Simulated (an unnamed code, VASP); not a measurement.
# Cs (linear Cs chain): VASP beside the unnamed code, part 2 of 2

Aim: how closely do two programs agree when they are given the same cell, functional and k mesh? The structure shown is the end of the unnamed-code relaxation below.

VASP 6.6.1 and the unnamed code.

So far: The structure; the unnamed code: relaxation, PBE; VASP: single point, PBE.

### Step 3. VASP: single point, PBE (continued)

Level of this step: VASP Kohn-Sham DFT of a periodic cell, PBE, VASP PAW PBE potentials, recommended, spin-polarised from a ferromagnetic start; plane waves and PAW (Cs_sv) (VASP).

Numbers of over 12 decimals in the logs are rounded to 6 here.

Parts of OUTCAR (step 3):

```text
 ion  position               nearest neighbor table
   1  0.500  0.500  0.000-

The overall configuration has the point symmetry D_4h.

----------------------------------------------------------------------------------------

  volume of cell :     279.0593

  direct lattice vectors                    reciprocal lattice vectors
     7.500000000  0.000000000  0.000000000     0.133333333  0.000000000  0.000000000
     0.000000000  7.500000000  0.000000000     0.000000000  0.133333333  0.000000000
     0.000000000  0.000000000  4.961053413     0.000000000  0.000000000  0.201570093

 Following reciprocal coordinates:
            Coordinates               Weight
  0.000000  0.000000  0.000000      1.000000
  0.000000  0.000000  0.055556      2.000000
  0.000000  0.000000  0.111111      2.000000
  0.000000  0.000000  0.166667      2.000000
  0.000000  0.000000  0.222222      2.000000
  0.000000  0.000000  0.277778      2.000000
  0.000000  0.000000  0.333333      2.000000
  0.000000  0.000000  0.388889      2.000000
  0.000000  0.000000  0.444444      2.000000
  0.000000  0.000000  0.500000      1.000000
   k-points           NKPTS =     10   k-points in BZ     NKDIM =     10   number of bands    NBANDS=     14
   number of dos      NEDOS =    301   number of ions     NIONS =      1
   total plane-waves  NPLWV = 125440
   dimension x,y,z NGX =    56 NGY =   56 NGZ =   40
   dimension x,y,z NGXF=   112 NGYF=  112 NGZF=   80
   ions per type =               1
   NGX,Y,Z   is equivalent  to a cutoff of  12.41, 12.41, 13.40 a.u.
   NGXF,Y,Z  is equivalent  to a cutoff of  24.83, 24.83, 26.81 a.u.
[...]
6       0.5952      0.00000
      7       0.5952      0.00000
      8       0.6019      0.00000
      9       0.6912      0.00000
     10       1.5761      0.00000
     11       2.0022      0.00000
     12       2.5474      0.00000
     13       2.5474      0.00000
     14       2.9612      0.00000

 k-point     8 :       0.0000    0.0000    0.3889
  band No.  band energies     occupation
      1     -25.5209      1.00000
      2     -12.3852      1.00000
      3     -12.2955      1.00000
      4     -12.2955      1.00000
      5      -0.8356      0.00000
      6       0.3989      0.00000
      7       0.5113      0.00000
      8       0.5113      0.00000
      9       0.8378      0.00000
     10       1.6469      0.00000
     11       2.2502      0.00000
     12       2.6681      0.00000
     13       2.6681      0.00000
     14       2.7074      0.00000

 k-point     9 :       0.0000    0.0000    0.4444
  band No.  band energies     occupation
      1     -25.5203      1.00000
      2     -12.3995      1.00000
      3     -12.2940      1.00000
      4     -12.2940      1.00000
      5      -0.5519      0.00000
      6       0.1151      0.00000
      7       0.4581      0.00000
      8       0.4581      0.00000
      9       0.9567      0.00000
     10       1.6965      0.00000
     11       2.5175      0.00000
     12       2.5973      0.00000
     13       2.7693      0.00000
     14       2.7693      0.00000

 k-point    10 :       0.0000    0.0000    0.5000
  band No.  band energies     occupation
      1     -25.5201      1.00000
      2     -12.4044      1.00000
      3     -12.2934      1.00000
      4     -12.2934      1.00000
      5      -0.3364      0.00000
      6      -0.1056      0.00000
      7       0.4400      0.00000
      8       0.4400      0.00000
      9       1.0047      0.00000
     10       1.7145      0.00000
     11       2.4448      0.00000
     12       2.8079      0.00000
     13       2.8105      0.00000
     14       2.8105      0.00000
 Fermi energy:        -1.4475993566

 spin component 2

 k-point     1 :       0.0000    0.0000    0.0000
  band No.  band energies     occupation
      1     -25.5274      1.00000
      2     -12.3112      1.00000
      3     -12.3112      1.00000
      4     -12.2345      1.00000
      5      -1.9606      0.99997
      6       0.0559      0.00000
      7       0.1708      0.00000
      8       1.1021      0.00000
      9       1.1021      0.00000
     10       1.2569      0.00000
     11       2.2623      0.00000
     12       2.3642      0.00000
     13       2.3642      0.00000
     14       3.7617      0.00000

 k-point     2 :       0.0000    0.0000    0.0556
  band No.  band energies     occupation
      1     -25.5271      1.00000
      2     -12.3107      1.00000
      3     -12.3107      1.00000
      4     -12.2398      1.00000
      5      -1.9336      0.99994
      6       0.0871      0.00000
      7       0.1867      0.00000
      8       1.0829      0.00000
      9       1.0829      0.00000
     10       1.2678      0.00000
     11       2.2635      0.00000
     12       2.3485      0.00000
     13       2.3485      0.00000
     14       3.8196      0.00000

 k-point     3 :       0.0000    0.0000    0.1111
  band No.  band energies     occupation
      1     -25.5265      1.00000
      2     -12.3092      1.00000
      3     -12.3092      1.00000
      4     -12.2551      1.00000
      5      -1.8538      0.99970
      6       0.1785      0.00000
      7       0.2338      0.00000
      8       1.0255      0.00000
      9       1.0255      0.00000
     10       1.3001      0.00000
     11       2.2580      0.00000
     12       2.3219      0.00000
     13       2.3219      0.00000
     14       3.7414      0.00000

------------------------ aborting loop because EDIFF is reached ----------------------------------------

  FORCE on cell =-STRESS in cart. coord.  units (eV):
  Direction    XX          YY          ZZ          XY          YZ          ZX
  --------------------------------------------------------------------------------------
  augment   -14.19363   -14.19363   -14.15179     0.00000     0.00000     0.00000
  -------------------------------------------------------------------------------------
  Total       -0.8297090     -0.8297090      0.0039918      0.0000000     -0.0000000     -0.0000000
  in kB       -4.7636514     -4.7636514      0.0229185      0.0000000     -0.0000000     -0.0000000
  external PRESSURE =      -3.1681281 kB  Pullay stress =       0.0000000 kB

 VOLUME and BASIS-vectors are now :
 -----------------------------------------------------------------------------
  energy-cutoff  :      520.00
  volume of cell :      279.06
      direct lattice vectors                 reciprocal lattice vectors
     7.500000000  0.000000000  0.000000000     0.133333333  0.000000000  0.000000000
     0.000000000  7.500000000  0.000000000     0.000000000  0.133333333  0.000000000
     0.000000000  0.000000000  4.961053413     0.000000000  0.000000000  0.201570093

 POSITION                                       TOTAL-FORCE (eV/Angst)
 -----------------------------------------------------------------------------------
      3.75000      3.75000      0.00000         0.000000      0.000000      0.000000
 -----------------------------------------------------------------------------------
    total drift:                               -0.000000     -0.000000      0.000000

  FREE ENERGIE OF THE ION-ELECTRON SYSTEM (eV)
  ---------------------------------------------------
  free  energy   TOTEN  =        -0.8579151783 eV

  energy  without entropy=       -0.8498213325  energy(sigma->0) =       -0.85386826

 total charge
# of ion       s       p       d       tot
------------------------------------------
    1        1.854   4.681   0.002   6.537

 magnetization (x)
# of ion       s       p       d       tot
------------------------------------------
    1       -0.000  -0.000  -0.000  -0.000

[... 7 further parts left out ...]
```

### Step 4. Comparison

Known differences besides the potentials themselves: the cutoff is 420 eV in the unnamed code and 520 eV in VASP; the unnamed code's pressure holds a Pulay correction, VASP's none. Total energies have different zeros and are not compared.

Both answers:

| quantity | unnamed code | VASP | difference |
| --- | --- | --- | --- |
| pressure (GPa) | -0.31 | -0.32 | 0.00 |

### Step 5. Results

- difference in pressure (single point, PBE): 0.0027 GPa

In words: The difference in pressure is 0.0027 GPa (single point, PBE), within the 1 GPa picked in this series as the mark of a large difference. 1 further pair of this series is not shown here. Such differences can come from data sets, numerical settings and the points named under the comparisons, not from the functional's error against experiment.

Measured cost of the runs behind these results (PBE, spin-polarised, Cs, 1 atom, k-mesh 1×1×18), on shared hosts:

| program | run | cutoff | hardware | wall time |
| --- | --- | --- | --- | --- |
| VASP | SCF | 520 eV | 1 MPI rank of an x86-64 processor (model not recorded) | not given |
| unnamed code | cell relaxation | 420 eV | 4 threads of Arm Neoverse V2 | 5.5 s |

[Lines on the potential files, build, host, timing and source positions are cut from VASP's logs without a mark.]

[Logs are printed without paths, hosts, clocks, repeated set-up lines and the standing remarks that a program may print on its own settings, such as how far it seeks lower states.]

[Hosts, paths, dates, database ids (printed as entryN), source tags and the programs' standing remarks are cut or masked in the printed files.]

[VASP runs that did not converge can be left out without a line of their own.]
